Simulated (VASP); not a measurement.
All values below come from LDA (Ceperley-Alder, Perdew-Zunger), VASP's LDA PAW potentials (set 64) (plane waves; VASP).

Input for VASP

**INCAR**
```
ALGO = Normal
EDIFF = 1E-6
ENCUT = 400
ISIF = 2
ISMEAR = 0
LASPH = .True.
LCHARG = .False.
LMAXMIX = 4
LORBIT = 11
LREAL = .False.
LWAVE = .True.
NELM = 100
PREC = Accurate
SIGMA = 0.05
SYSTEM = ZnSe
```

### KPOINTS
```
Automatic mesh
0
gamma
6 6 4
0 0 0
```

POSCAR:
```
ZnSe
1
    3.8642359971     0.0000000000     0.0000000000
    0.0000000000     3.8642359971     0.0000000000
    0.0000000000     0.0000000000     5.7041776401
Zn Se
2 2
Direct
  0.0000000000   0.0000000000   0.0000000000
  0.5000000000   0.5000000000   0.5000000000
  0.5000000000   0.0000000000   0.2500000000
  0.0000000000   0.5000000000   0.7500000000
```

**KPOINTS_OPT**
```
k-points along high-symmetry lines
15
Line-mode
Reciprocal
  0.000000   0.000000   0.000000 ! GAMMA
  0.500000   0.500000   0.000000 ! S

  0.000000   0.000000   0.000000 ! GAMMA
  0.000000   0.000000   0.500000 ! Z

  0.000000   0.000000   0.000000 ! GAMMA
  0.500000   0.000000   0.000000 ! X

  0.000000   0.000000   0.000000 ! GAMMA
  0.000000   0.500000   0.000000 ! Y

  0.000000   0.000000   0.000000 ! GAMMA
  0.500000   0.000000   0.500000 ! U

  0.000000   0.000000   0.000000 ! GAMMA
  0.000000   0.500000   0.500000 ! T

  0.500000   0.500000   0.000000 ! S
  0.500000   0.500000   0.500000 ! R

  0.000000   0.000000   0.500000 ! Z
  0.500000   0.500000   0.500000 ! R
```

POTCAR, in this order: Zn Se (LDA.64 set). Program: vasp_std.

Output

### OSZICAR
```
       N       E                     dE             d eps       ncg     rms          rms(c)
DAV:   1     0.206887979501E+03    0.20689E+03   -0.15244E+04  1320   0.160E+03
DAV:   2     0.187625686980E+01   -0.20501E+03   -0.19967E+03  1410   0.332E+02
DAV:   3    -0.150689174874E+02   -0.16945E+02   -0.16891E+02  1548   0.103E+02
DAV:   4    -0.153470690873E+02   -0.27815E+00   -0.27800E+00  1452   0.137E+01
DAV:   5    -0.153496175259E+02   -0.25484E-02   -0.25483E-02  1562   0.123E+00    0.803E+00
DAV:   6    -0.147522508060E+02    0.59737E+00   -0.15689E+00  1708   0.374E+01    0.593E+00
DAV:   7    -0.147297603260E+02    0.22490E-01   -0.10843E+00  1380   0.660E+00    0.211E+00
DAV:   8    -0.147199326678E+02    0.98277E-02   -0.29798E-02  1696   0.234E+00    0.658E-01
DAV:   9    -0.147182885254E+02    0.16441E-02   -0.88670E-03  1800   0.153E+00    0.112E-01
DAV:  10    -0.147182824242E+02    0.61011E-05   -0.39528E-04  1608   0.321E-01    0.684E-02
DAV:  11    -0.147182982863E+02   -0.15862E-04   -0.96585E-05  1958   0.115E-01    0.921E-03
DAV:  12    -0.147182970150E+02    0.12713E-05   -0.19812E-05  1718   0.920E-02    0.365E-03
DAV:  13    -0.147182971791E+02   -0.16404E-06   -0.16282E-06   916   0.214E-02
   1 F= -.14718297E+02 E0= -.14718297E+02  d E =-.385341E-14
       N       E                     dE             ncg
       N       E                     dE             ncg
       N       E                     dE             ncg
       N       E                     dE             ncg
```

File OUTCAR:
```
------------------------ aborting loop because EDIFF is reached ----------------------------------------
  FORCE on cell =-STRESS in cart. coord.  units (eV):
  Direction    XX          YY          ZZ          XY          YZ          ZX
  --------------------------------------------------------------------------------------
  Total        0.8755786      0.8755786     -0.1028258      0.0000000      0.0000000     -0.0000000
  in kB       16.4696884     16.4696884     -1.9341607      0.0000000      0.0000000     -0.0000000
  external PRESSURE =      10.3350720 kB  Pullay stress =       0.0000000 kB
  volume of cell :       85.18
      direct lattice vectors                 reciprocal lattice vectors
     3.864235997  0.000000000  0.000000000     0.258783366  0.000000000  0.000000000
     0.000000000  3.864235997  0.000000000     0.000000000  0.258783366  0.000000000
     0.000000000  0.000000000  5.704177640     0.000000000  0.000000000  0.175310108
  FREE ENERGIE OF THE ION-ELECTRON SYSTEM (eV)
  ---------------------------------------------------
  free  energy   TOTEN  =       -14.7182971791 eV

  energy  without entropy=      -14.7182971791  energy(sigma->0) =      -14.71829718

 total charge

# of ion       s       p       d       tot
------------------------------------------
    1        0.561   0.508   9.790  10.859
    2        0.561   0.508   9.790  10.859
    3        1.439   2.451   0.036   3.927
    4        1.439   2.451   0.036   3.927
--------------------------------------------------
tot          4.001   5.918  19.652  29.571
```
(Selected blocks of OUTCAR.)

The compound is ZnSe in the zinc blende structure. This cell is a film held at an in-plane strain of -2 % and -2 %.
